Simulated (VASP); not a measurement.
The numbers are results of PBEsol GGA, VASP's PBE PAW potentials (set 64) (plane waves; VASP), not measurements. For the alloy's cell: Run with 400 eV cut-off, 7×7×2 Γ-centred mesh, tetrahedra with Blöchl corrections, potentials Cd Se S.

```
end member          E (eV/atom)  V (Å³/atom)  gap (eV)
------------------  -----------  -----------  --------
CdS (zinc blende)       -3.4060        24.72      1.01
CdSe (zinc blende)      -3.0875        28.09      0.48
```

An ordered cell with a fraction 0.75 of the second end member relaxes to

```cif
data_Cd4SSe3
_chemical_formula_sum 'Cd4 Se3 S1'
_space_group_name_H-M_alt 'P 1'
_space_group_IT_number 1
_cell_length_a 4.25341
_cell_length_b 4.25341
_cell_length_c 17.01751
_cell_angle_alpha 60.008
_cell_angle_beta 60.008
_cell_angle_gamma 60.000
loop_
_space_group_symop_operation_xyz
  'x, y, z'
loop_
_atom_site_label
_atom_site_type_symbol
_atom_site_fract_x
_atom_site_fract_y
_atom_site_fract_z
_atom_site_occupancy
Cd1 Cd 0.01009 0.01009 0.99244 1
Cd2 Cd 0.00322 0.00322 0.24759 1
Cd3 Cd 0.99715 0.99715 0.50213 1
Cd4 Cd 0.98972 0.98972 0.75771 1
Se1 Se 0.25533 0.25533 0.05850 1
Se2 Se 0.24937 0.24937 0.31297 1
Se3 Se 0.24264 0.24264 0.56802 1
S1 S 0.25248 0.25248 0.81064 1
```

Question: Estimate the mixing energy, the deviation from a linear volume and the gap.

Answer: Its energy is -3.1612 eV/atom, so the mixing energy is 6 meV/atom. The volume of 27.22 Å³/atom lies -0.1 % from the linear mean. The gap is 0.52 eV against a linear mean of 0.62 eV, a bowing parameter of 0.5 eV for this ordering.
